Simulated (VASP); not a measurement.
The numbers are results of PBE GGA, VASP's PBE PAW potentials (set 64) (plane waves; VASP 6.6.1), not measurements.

Input for VASP

### INCAR
```
ALGO = Normal
NELM = 100
GGA = PE   ! PBE
LCHARG = F
LREAL = F   ! projection in real space or not
LMAXMIX = 4   ! l cut-off of mixed one-centre charges
PREC = Low
LWAVE = F
SIGMA = 0.05   ! width (eV)
ENCUT = 520
SYSTEM = PbO
ISMEAR = 0   ! Gaussian
LASPH = T
EDIFF = 1E-6
ISIF = 2
```

**POSCAR**
```
PbO
1.0
  4.0717770000   0.0000000000   0.0000000000
  0.0000000000   4.0539320000   0.0000000000
  0.0000000000   0.0000000000   5.1551910000
Pb O
2 2
direct
  0.5000000000   0.0000000000   0.7650000000
  0.0000000000   0.5000000000   0.2350000000
  0.5000000000   0.5000000000   0.0000000000
  0.0069770000   0.0000000000   0.0000000000
```

**KPOINTS**
```
Automatic mesh
0
gamma
  5 5 4
```

POTCAR, in this order: Pb_d O (PBE.64 set). Program: vasp_std.

The run wrote:

File OUTCAR:
```
 ion  position               nearest neighbor table
   1  0.500  0.000  0.765-   4 2.34   3 2.36   3 2.36   4 2.39   2 3.76   2 3.76   2 3.76   2 3.76
                             2 3.96   2 3.96   2 3.96   2 3.96
   2  0.000  0.500  0.235-   4 2.36   4 2.36   3 2.37   3 2.37   1 3.76   1 3.76   1 3.76   1 3.76
                             1 3.96   1 3.96   1 3.96   1 3.96
   3  0.500  0.500  0.000-   1 2.36   1 2.36   2 2.37   2 2.37
   4  0.007  0.000  0.000-   1 2.34   2 2.36   2 2.36   1 2.39
  LATTYP: Found a simple orthorhombic cell.
 ALAT       =     4.0539320000
 B/A-ratio  =     1.0044018992
 C/A-ratio  =     1.2716520652
 Subroutine PRICEL returns:
 Original cell was already a primitive cell.
 Subroutine GETGRP returns: Found  2 space group operations
The static configuration has the point symmetry C_1h.
The dynamic configuration has the point symmetry C_1h.
 Subroutine INISYM returns: Found  2 space group operations
 Subroutine IBZKPT returns following result:
 Found     33 irreducible k-points:

 Following reciprocal coordinates:
            Coordinates               Weight
  0.000000  0.000000  0.000000      1.000000
  0.200000  0.000000  0.000000      2.000000
  0.400000  0.000000  0.000000      2.000000
  0.000000  0.200000  0.000000      2.000000
  0.200000  0.200000  0.000000      4.000000
  0.400000  0.200000  0.000000      4.000000
  0.000000  0.400000  0.000000      2.000000
  0.200000  0.400000  0.000000      4.000000
  0.400000  0.400000  0.000000      4.000000
  0.000000  0.000000  0.250000      2.000000
  0.200000  0.000000  0.250000      2.000000
  0.200000  0.000000 -0.250000      2.000000
  0.400000  0.000000  0.250000      2.000000
  0.400000  0.000000 -0.250000      2.000000
  0.000000  0.200000  0.250000      4.000000
  0.200000  0.200000  0.250000      4.000000
  0.200000 -0.200000 -0.250000      4.000000
  0.400000  0.200000  0.250000      4.000000
...
```

OSZICAR:
```
       N       E                     dE             d eps       ncg     rms          rms(c)
DAV:   1     0.451027149872E+03    0.45103E+03   -0.20176E+04  1584   0.195E+03
DAV:   2     0.335075662616E+02   -0.41752E+03   -0.40983E+03  1696   0.492E+02
DAV:   3    -0.243676740309E+02   -0.57875E+02   -0.55806E+02  2128   0.192E+02
DAV:   4    -0.262662685775E+02   -0.18986E+01   -0.18974E+01  1712   0.409E+01
DAV:   5    -0.263361309149E+02   -0.69862E-01   -0.69854E-01  2248   0.756E+00    0.125E+01
DAV:   6    -0.217634566421E+02    0.45727E+01   -0.38977E+01  2552   0.452E+01    0.592E+00
DAV:   7    -0.215153162807E+02    0.24814E+00   -0.39064E+00  2104   0.148E+01    0.258E+00
DAV:   8    -0.215179400531E+02   -0.26238E-02   -0.91139E-01  2176   0.671E+00    0.133E+00
DAV:   9    -0.214860367459E+02    0.31903E-01   -0.17916E-01  2480   0.351E+00    0.320E-01
DAV:  10    -0.214881811923E+02   -0.21444E-02   -0.20561E-02  1744   0.877E-01    0.697E-02
DAV:  11    -0.214883064540E+02   -0.12526E-03   -0.27191E-03  2760   0.399E-01    0.945E-02
DAV:  12    -0.214881960814E+02    0.11037E-03   -0.46749E-04  2344   0.242E-01    0.366E-02
DAV:  13    -0.214881887658E+02    0.73156E-05   -0.11891E-04  2208   0.752E-02    0.615E-03
DAV:  14    -0.214881890236E+02   -0.25779E-06   -0.16794E-05  2336   0.480E-02    0.631E-03
DAV:  15    -0.214881876023E+02    0.14212E-05   -0.47250E-06  1808   0.281E-02    0.857E-04
DAV:  16    -0.214881877590E+02   -0.15663E-06   -0.29663E-07   936   0.497E-03
   1 F= -.21488188E+02 E0= -.21488188E+02  d E =-.327084E-12
```

OUTCAR:
```
------------------------ aborting loop because EDIFF is reached ----------------------------------------
  FORCE on cell =-STRESS in cart. coord.  units (eV):
  Direction    XX          YY          ZZ          XY          YZ          ZX
  --------------------------------------------------------------------------------------
  Total       -0.3768699     -0.2662261     -0.4031066      0.0000000      0.0000000     -0.0661373
  in kB       -7.0957268     -5.0125186     -7.5897113      0.0000000      0.0000000     -1.2452372
  external PRESSURE =      -6.5659856 kB  Pullay stress =       0.0000000 kB
  volume of cell :       85.10
      direct lattice vectors                 reciprocal lattice vectors
     4.071777000  0.000000000  0.000000000     0.245593017  0.000000000  0.000000000
     0.000000000  4.053932000  0.000000000     0.000000000  0.246674093  0.000000000
     0.000000000  0.000000000  5.155191000     0.000000000  0.000000000  0.193979234
 POSITION                                       TOTAL-FORCE (eV/Angst)
 -----------------------------------------------------------------------------------
      2.03589      0.00000      3.94372         0.060622      0.000000      0.419037
      0.00000      2.02697      1.21147         0.019672      0.000000     -0.425118
      2.03589      2.02697      0.00000         0.085184      0.000000      0.025973
      0.02841      0.00000      0.00000        -0.165478      0.000000     -0.019892
 -----------------------------------------------------------------------------------
    total drift:                               -0.013215      0.000000      0.000314
  FREE ENERGIE OF THE ION-ELECTRON SYSTEM (eV)
  ---------------------------------------------------
  free  energy   TOTEN  =       -21.4881877590 eV

  energy  without entropy=      -21.4881877590  energy(sigma->0) =      -21.48818776
```
(Selected blocks of OUTCAR.)

OUTCAR:
```
 val. band max:        4.3533969892   @ k =   0.0000   0.0000   0.0000

 cond. band min:       6.1356341940   @ k =   0.4000   0.4000   0.0000


 Fermi energy:         4.5801970773

 k-point     1 :       0.0000    0.0000    0.0000
  band No.  band energies     occupation
      1     -13.4396      2.00000
      2     -13.0673      2.00000
      3     -11.5376      2.00000
      4     -11.5373      2.00000
      5     -11.4929      2.00000
      6     -11.4679      2.00000
      7     -11.4149      2.00000
      8     -11.3614      2.00000
      9     -11.3604      2.00000
     10     -11.3588      2.00000
     11     -11.3350      2.00000
     12     -10.0689      2.00000
     13      -2.5986      2.00000
     14      -2.1691      2.00000
     15       0.5391      2.00000
     16       0.5545      2.00000
     17       2.9294      2.00000
     18       2.9939      2.00000
     19       3.0155      2.00000
     20       4.3534      2.00000
     21       6.5903      0.00000
     22       9.6859      0.00000
     23       9.8738      0.00000
     24       9.9187      0.00000

 k-point     2 :       0.2000    0.0000    0.0000
  band No.  band energies     occupation
      1     -13.3798      2.00000
      2     -13.0859      2.00000
      3     -11.5229      2.00000
      4     -11.5190      2.00000
      5     -11.4715      2.00000
      6     -11.4488      2.00000
      7     -11.4247      2.00000
      8     -11.3793      2.00000
      9     -11.3669      2.00000
     10     -11.3471      2.00000
     11     -11.2460      2.00000
     12     -10.1710      2.00000
     13      -2.7178      2.00000
     14      -2.1941      2.00000
     15       0.6747      2.00000
     16       0.7741      2.00000
     17       2.3674      2.00000
     18       2.7450      2.00000
     19       2.8438      2.00000
     20       4.2892      2.00000
     21       7.4578      0.00000
     22       8.2376      0.00000
     23       9.7994      0.00000
     24      10.1096      0.00000
...
```

Unless said otherwise, spin-orbit coupling is left out, though it shifts the bands of the heavy elements here.

The compound is PbO in a distorted litharge structure: a and b, equal in tetragonal litharge, were made to differ slightly, and one O atom was shifted off its ideal site along a, which lowers the symmetry to Pm. The cell was not relaxed at this level. The run is one of a series of settings (PREC = Low against the base run), some of them coarse on purpose.
